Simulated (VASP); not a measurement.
A convergence study with VASP on CaF$_{2}$ (fluorite): a few settings are varied, all else stays as given below, so the limit is that of these other settings. The cell's lengths are 1 % over those of the tabulated start and one atom is moved, so it is off equilibrium.

```
CaF2
1.0
    0.00000     2.75730     2.75730
    2.75730     0.00000     2.75730
    2.75730     2.75730     0.00000
Ca F
1 2
Cartesian
  0.00000   0.00000   0.00000
  1.37865   1.37865   1.37865
  4.19655   4.13595   4.13595
```

Method: PBE GGA, VASP's PBE PAW potentials (set 64) (plane waves; VASP 6.6.1). The last row used: 900 eV cut-off, 6×6×6 Γ-centred mesh, Gaussian smearing of 0.050 eV, potentials Ca_sv F_h.

Gaps are read on the run's mesh, which can miss a band edge. Energies of different potentials or hybrids have different zeros.

```tsv
setting	E (eV/atom)	pressure (GPa)	largest force (eV/Å)	gap on the mesh (eV)	plane waves
ENCUT = 300, POTCAR Ca_sv F	-5.8733	-61.27	0.205	7.155	531
ENCUT = 400, POTCAR Ca_sv F	(withheld)	(withheld)	(withheld)	(withheld)	778
ENCUT = 520, POTCAR Ca_sv F	-5.7776	0.15	0.260	7.098	1158
ENCUT = 700, POTCAR Ca_sv F	-5.7807	-0.02	0.259	7.103	1807
ENCUT = 900, POTCAR Ca_sv F	-5.7813	0.38	0.260	7.104	2637
ENCUT = 300, POTCAR Ca_pv F	-5.8868	-61.94	0.200	7.146	531
ENCUT = 400, POTCAR Ca_pv F	-5.8036	-8.86	0.265	7.126	778
ENCUT = 520, POTCAR Ca_pv F	-5.7905	-0.37	0.257	7.097	1158
ENCUT = 700, POTCAR Ca_pv F	-5.7936	-0.55	0.257	7.102	1807
ENCUT = 900, POTCAR Ca_pv F	-5.7942	-0.16	0.257	7.103	2637
ENCUT = 300, POTCAR Ca_sv F_s	-5.7775	-2.59	0.257	7.105	531
ENCUT = 400, POTCAR Ca_sv F_s	-5.7736	0.23	0.260	7.090	778
ENCUT = 520, POTCAR Ca_sv F_s	-5.7772	0.15	0.260	7.096	1158
ENCUT = 700, POTCAR Ca_sv F_s	-5.7778	0.45	0.260	7.097	1807
ENCUT = 900, POTCAR Ca_sv F_s	-5.7779	0.47	0.261	7.097	2637
ENCUT = 300, POTCAR Ca_sv F_h	-2.8105	-387.61	0.217	4.631	531
ENCUT = 400, POTCAR Ca_sv F_h	-4.4053	-242.56	0.453	6.385	778
ENCUT = 520, POTCAR Ca_sv F_h	(withheld)	(withheld)	0.205	(withheld)	1158
ENCUT = 700, POTCAR Ca_sv F_h	-5.7629	-17.03	0.251	7.082	1807
ENCUT = 900, POTCAR Ca_sv F_h	-5.7824	-0.40	0.259	7.104	2637
```

Fill in the missing entries.

- ENCUT = 520, POTCAR Ca_sv F_h, E (eV/atom): -5.4979
- ENCUT = 520, POTCAR Ca_sv F_h, pressure (GPa): -100.79
- ENCUT = 520, POTCAR Ca_sv F_h, gap on the mesh (eV): 6.874
- ENCUT = 400, POTCAR Ca_sv F, E (eV/atom): -5.7913
- ENCUT = 400, POTCAR Ca_sv F, pressure (GPa): -8.28
- ENCUT = 400, POTCAR Ca_sv F, largest force (eV/Å): 0.269
- ENCUT = 400, POTCAR Ca_sv F, gap on the mesh (eV): 7.128

Left out are rungs that failed or repeat a setting and relaxations that didn't move; long series are thinned to 24 rows.

The compound is CaF2 in the fluorite structure. The cell was not relaxed at this level, it is distorted from the ideal structure.
